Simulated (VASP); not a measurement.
These are PBEsol GGA, VASP's PBE PAW potentials (set 64) (plane waves; VASP 6.6.1) values and carry that method's errors.

The input files of a VASP run:

### POSCAR
```
Tm2Al3Si2
1
    5.0047000000    -1.9966000000     0.0000000000
    5.0047000000     1.9966000000     0.0000000000
   -1.1849640000     0.0000000000     6.4197550000
Al Tm Si
3 2 2
Direct
  0.0000000000   0.0000000000   0.0000000000
  0.3051000000   0.3051000000   0.1331000000
  0.6949000000   0.6949000000   0.8669000000
  0.6193300000   0.6193300000   0.3231300000
  0.3806700000   0.3806700000   0.6768700000
  0.0943000000   0.0943000000   0.6387000000
  0.9057000000   0.9057000000   0.3613000000
```

**INCAR**
```
SYSTEM = Tm2Al3Si2
PREC = Accurate
ENCUT = 300
EDIFF = 1E-6
NELM = 100
ALGO = Normal
LREAL = .FALSE.
LASPH = .TRUE.
ISMEAR = 0
SIGMA = 0.1
GGA = PS
LMAXMIX = 6
LWAVE = .FALSE.
LCHARG = .FALSE.
ISIF = 2
ISPIN = 2
MAGMOM = 0.0 0.0 0.0 2.0 2.0 0.0 0.0
LORBIT = 11
```

File KPOINTS:
```
kpoints
0
gamma
 4 4 2
0 0 0
```

POTCAR, in this order: Al Tm Si (PBE.64 set). Program: vasp_std.

Output

OSZICAR:
```
       N       E                     dE             d eps       ncg     rms          rms(c)
DAV:   1     0.414020495583E+03    0.41402E+03   -0.15926E+04  2861   0.296E+03
DAV:   2     0.553002048663E+02   -0.35872E+03   -0.33898E+03  2712   0.506E+02
DAV:   3    -0.237258638105E+02   -0.79026E+02   -0.74903E+02  2576   0.162E+02
DAV:   4    -0.367633196996E+02   -0.13037E+02   -0.12883E+02  4288   0.581E+01
DAV:   5    -0.376155470628E+02   -0.85223E+00   -0.84526E+00  3377   0.188E+01    0.526E+01
DAV:   6    -0.693831086782E+02   -0.31768E+02   -0.92923E+01  2583   0.255E+02    0.234E+02
DAV:   7    -0.658159092970E+02    0.35672E+01   -0.12790E+01  3070   0.226E+01    0.222E+02
DAV:   8    -0.774791377805E+02   -0.11663E+02   -0.36586E+00  3298   0.264E+01    0.302E+02
DAV:   9    -0.605488058290E+02    0.16930E+02   -0.55260E+00  2781   0.272E+01    0.233E+02
DAV:  10    -0.399909782719E+02    0.20558E+02   -0.66460E+01  2809   0.132E+02    0.116E+02
DAV:  11    -0.433261141584E+02   -0.33351E+01   -0.22888E+01  3435   0.216E+01    0.538E+01
DAV:  12    -0.362141596567E+02    0.71120E+01   -0.67909E+00  2926   0.499E+01    0.188E+01
DAV:  13    -0.369373704049E+02   -0.72321E+00   -0.15061E+00  3845   0.136E+01    0.247E+01
DAV:  14    -0.372404747231E+02   -0.30310E+00   -0.32852E-01  3792   0.897E+00    0.285E+01
DAV:  15    -0.372487603651E+02   -0.82856E-02   -0.15408E-01  3717   0.281E+00    0.297E+01
DAV:  16    -0.372636085437E+02   -0.14848E-01   -0.25286E-02  4080   0.207E+00    0.300E+01
DAV:  17    -0.371901740106E+02    0.73435E-01   -0.82004E-02  3826   0.520E+00    0.306E+01
DAV:  18    -0.365810363183E+02    0.60914E+00   -0.79787E-01  3018   0.185E+01    0.318E+01
DAV:  19    -0.364753035530E+02    0.10573E+00   -0.12775E-01  3393   0.588E+00    0.312E+01
DAV:  20    -0.363697685368E+02    0.10554E+00   -0.47857E-02  4018   0.402E+00    0.316E+01
DAV:  21    -0.361105874979E+02    0.25918E+00   -0.19883E-01  3106   0.815E+00    0.318E+01
DAV:  22    -0.361172276086E+02   -0.66401E-02   -0.41680E-02  3577   0.429E+00    0.314E+01
DAV:  23    -0.360566575913E+02    0.60570E-01   -0.43020E-02  3897   0.505E+00    0.316E+01
DAV:  24    -0.360237205744E+02    0.32937E-01   -0.90015E-02  3629   0.641E+00    0.313E+01
DAV:  25    -0.360140216091E+02    0.96990E-02   -0.42298E-02  3993   0.453E+00    0.312E+01
DAV:  26    -0.360156282172E+02   -0.16066E-02   -0.11559E-02  3522   0.921E-01    0.311E+01
DAV:  27    -0.360154402635E+02    0.18795E-03   -0.29904E-03  3594   0.275E-01    0.311E+01
DAV:  28    -0.360063292195E+02    0.91110E-02   -0.59749E-03  3303   0.239E+00    0.308E+01
DAV:  29    -0.359954258999E+02    0.10903E-01   -0.22920E-02  3291   0.437E+00    0.297E+01
DAV:  30    -0.359884163457E+02    0.70096E-02   -0.55439E-02  3427   0.677E+00    0.281E+01
DAV:  31    -0.359864351721E+02    0.19812E-02   -0.13760E-02  3773   0.295E+00    0.272E+01
DAV:  32    -0.359850824482E+02    0.13527E-02   -0.56367E-03  3793   0.118E+00    0.265E+01
DAV:  33    -0.359816464296E+02    0.34360E-02   -0.68023E-03  3706   0.189E+00    0.252E+01
DAV:  34    -0.359808994243E+02    0.74701E-03   -0.19246E-02  3954   0.285E+00    0.235E+01
DAV:  35    -0.359820200058E+02   -0.11206E-02   -0.90752E-03  3714   0.217E+00    0.219E+01
DAV:  36    -0.359793427283E+02    0.26773E-02   -0.54688E-03  3677   0.149E+00    0.205E+01
DAV:  37    -0.359776829156E+02    0.16598E-02   -0.41942E-03  3601   0.878E-01    0.195E+01
DAV:  38    -0.359781485125E+02   -0.46560E-03   -0.28854E-03  3857   0.813E-01    0.183E+01
DAV:  39    -0.359787575889E+02   -0.60908E-03   -0.22991E-03  3391   0.107E+00    0.172E+01
DAV:  40    -0.359807504361E+02   -0.19928E-02   -0.62184E-03  3338   0.185E+00    0.152E+01
DAV:  41    -0.359824136529E+02   -0.16632E-02   -0.53247E-03  4016   0.144E+00    0.138E+01
DAV:  42    -0.359812900754E+02    0.11236E-02   -0.37121E-03  4064   0.141E+00    0.126E+01
DAV:  43    -0.359817823273E+02   -0.49225E-03   -0.11342E-03  3968   0.898E-01    0.119E+01
DAV:  44    -0.359829274855E+02   -0.11452E-02   -0.82760E-04  3929   0.906E-01    0.111E+01
DAV:  45    -0.359826657995E+02    0.26169E-03   -0.27193E-03  3849   0.969E-01    0.104E+01
DAV:  46    -0.359826127411E+02    0.53058E-04   -0.21158E-03  3875   0.107E+00    0.952E+00
DAV:  47    -0.359831582201E+02   -0.54548E-03   -0.11985E-03  3874   0.908E-01    0.881E+00
DAV:  48    -0.359828935617E+02    0.26466E-03   -0.10161E-03  4129   0.782E-01    0.805E+00
DAV:  49    -0.359828158929E+02    0.77669E-04   -0.31195E-03  3273   0.137E+00    0.671E+00
DAV:  50    -0.359829657506E+02   -0.14986E-03   -0.65496E-04  4105   0.557E-01    0.629E+00
DAV:  51    -0.359812064448E+02    0.17593E-02   -0.46918E-03  2933   0.155E+00    0.656E+00
DAV:  52    -0.359815457083E+02   -0.33926E-03   -0.10168E-03  3579   0.302E-01    0.655E+00
DAV:  53    -0.359815487528E+02   -0.30445E-05   -0.26421E-04  3705   0.246E-01    0.638E+00
DAV:  54    -0.359816480570E+02   -0.99304E-04   -0.14941E-04  3989   0.206E-01    0.600E+00
DAV:  55    -0.359816643991E+02   -0.16342E-04   -0.11333E-04  3744   0.224E-01    0.577E+00
DAV:  56    -0.359823823014E+02   -0.71790E-03   -0.22121E-02  3271   0.354E+00    0.151E+00
DAV:  57    -0.359817295789E+02    0.65272E-03   -0.22145E-03  3758   0.848E-01    0.142E+00
DAV:  58    -0.359816420745E+02    0.87504E-04   -0.20457E-03  3564   0.897E-01    0.139E+00
DAV:  59    -0.359821460839E+02   -0.50401E-03   -0.14729E-03  3049   0.152E+00    0.128E+00
DAV:  60    -0.359821308624E+02    0.15221E-04   -0.15794E-03  3657   0.103E+00    0.111E+00
DAV:  61    -0.359816872424E+02    0.44362E-03   -0.12298E-03  3735   0.939E-01    0.107E+00
DAV:  62    -0.359814009347E+02    0.28631E-03   -0.20775E-04  3864   0.190E-01    0.100E+00
DAV:  63    -0.359813561865E+02    0.44748E-04   -0.40254E-04  3317   0.501E-01    0.916E-01
DAV:  64    -0.359814626242E+02   -0.10644E-03   -0.95352E-04  3065   0.801E-01    0.729E-01
DAV:  65    -0.359811557990E+02    0.30683E-03   -0.80707E-04  3691   0.756E-01    0.470E-01
DAV:  66    -0.359811004004E+02    0.55399E-04   -0.15700E-03  3650   0.107E+00    0.277E-01
DAV:  67    -0.359812138880E+02   -0.11349E-03   -0.50083E-04  3976   0.447E-01    0.261E-01
DAV:  68    -0.359812217509E+02   -0.78628E-05   -0.11943E-04  3729   0.129E-01    0.279E-01
DAV:  69    -0.359812419137E+02   -0.20163E-04   -0.37486E-05  3258   0.127E-01    0.305E-01
DAV:  70    -0.359812313012E+02    0.10612E-04   -0.97127E-05  3628   0.243E-01    0.360E-01
DAV:  71    -0.359812349870E+02   -0.36858E-05   -0.47918E-04  3517   0.594E-01    0.235E-01
DAV:  72    -0.359811822054E+02    0.52782E-04   -0.17947E-04  3672   0.302E-01    0.107E-01
DAV:  73    -0.359811966752E+02   -0.14470E-04   -0.66057E-05  3901   0.211E-01    0.696E-02
DAV:  74    -0.359811911318E+02    0.55434E-05   -0.25887E-05  3564   0.149E-01    0.585E-02
DAV:  75    -0.359811746587E+02    0.16473E-04   -0.46997E-05  3250   0.163E-01    0.424E-02
DAV:  76    -0.359811810480E+02   -0.63893E-05   -0.12034E-05  2595   0.782E-02    0.449E-02
DAV:  77    -0.359811802364E+02    0.81157E-06   -0.10387E-05  1505   0.792E-02    0.440E-02
DAV:  78    -0.359811821780E+02   -0.19416E-05   -0.17383E-05  1613   0.108E-01    0.309E-02
DAV:  79    -0.359811832418E+02   -0.10638E-05   -0.16331E-05  1570   0.102E-01    0.171E-02
DAV:  80    -0.359811844500E+02   -0.12082E-05   -0.75222E-06  1499   0.612E-02    0.117E-02
DAV:  81    -0.359811854018E+02   -0.95178E-06   -0.32530E-06  1328   0.406E-02
   1 F= -.35981185E+02 E0= -.35914898E+02  d E =-.132574E+00  mag=     2.6534
```

### OUTCAR
```
------------------------ aborting loop because EDIFF is reached ----------------------------------------
  FORCE on cell =-STRESS in cart. coord.  units (eV):
  Direction    XX          YY          ZZ          XY          YZ          ZX
  --------------------------------------------------------------------------------------
  Total       -0.9186357      0.6821658     -1.0168845      0.0000000      0.0000000      0.0324956
  in kB      -11.4719261      8.5188894    -12.6988573      0.0000000      0.0000000      0.4058049
  external PRESSURE =      -5.2172980 kB  Pullay stress =       0.0000000 kB
  volume of cell :      128.30
      direct lattice vectors                 reciprocal lattice vectors
     5.004700000 -1.996600000  0.000000000     0.099906088 -0.250425724  0.018440753
     5.004700000  1.996600000  0.000000000     0.099906088  0.250425724  0.018440753
    -1.184964000  0.000000000  6.419755000     0.000000000  0.000000000  0.155769184
 POSITION                                       TOTAL-FORCE (eV/Angst)
 -----------------------------------------------------------------------------------
      0.00000      0.00000      0.00000         0.000000      0.000000      0.000000
      2.89615      0.00000      0.85447         0.026404      0.000000      0.082332
      5.92829      0.00000      5.56529        -0.026404      0.000000     -0.082332
      5.81622      0.00000      2.07442        -0.157449      0.000000      0.255706
      3.00821      0.00000      4.34534         0.157449      0.000000     -0.255706
      0.18705      0.00000      4.10030        -0.305556      0.000000      0.015325
      8.63739      0.00000      2.31946         0.305556      0.000000     -0.015325
 -----------------------------------------------------------------------------------
    total drift:                                0.000000      0.000000      0.000000
  FREE ENERGIE OF THE ION-ELECTRON SYSTEM (eV)
  ---------------------------------------------------
  free  energy   TOTEN  =       -35.9811854018 eV

  energy  without entropy=      -35.8486114280  energy(sigma->0) =      -35.91489841

 total charge

# of ion       s       p       d       f       tot
--------------------------------------------------
    1        0.445   0.345   0.000   0.000   0.790
    2        0.414   0.373   0.000   0.000   0.787
    3        0.414   0.373   0.000   0.000   0.787
    4        2.128   5.991   0.587  12.397  21.103
    5        2.128   5.991   0.587  12.397  21.103
    6        0.767   0.929   0.000   0.000   1.697
    7        0.767   0.929   0.000   0.000   1.697
--------------------------------------------------
tot          7.062  14.934   1.173  24.795  47.964

 magnetization (x)

# of ion       s       p       d       f       tot
--------------------------------------------------
    1       -0.002  -0.001   0.000   0.000  -0.003
    2       -0.001  -0.002   0.000   0.000  -0.003
    3       -0.001  -0.002   0.000   0.000  -0.003
    4        0.001  -0.014   0.006   1.369   1.362
    5        0.001  -0.014   0.006   1.369   1.362
    6       -0.001  -0.001   0.000   0.000  -0.002
    7       -0.001  -0.001   0.000   0.000  -0.002
--------------------------------------------------
tot         -0.004  -0.035   0.012   2.738   2.710
```
(Selected blocks of OUTCAR.)

At this cut-off the stress carries a Pulay error, which pulls relaxed volumes low.

The structure comes from a measured Tm2Al3Si2 entry of the Crystallography Open Database, whose conditions weren't checked. The cell was not relaxed at this level. The Tm 4f electrons are treated as valence without a Hubbard U or spin–orbit coupling, which leaves partly filled 4f bands at the Fermi level and a 4f spin moment of 1.37 μB per Tm, below the 2 μB of a Tm³⁺ ion. That is a weakness of semilocal functionals for localised 4f shells, not a property to expect of the compound. Only a ferromagnetic start was run, so other magnetic orders or 4f occupations may lie lower. The k-mesh is coarse (spacing up to 0.49 per Å, 2π included), so the numbers may not be converged in it. The run is one of a series of settings (KPOINTS 4×4×2 Γ-centred mesh against the base run), some of them coarse on purpose.
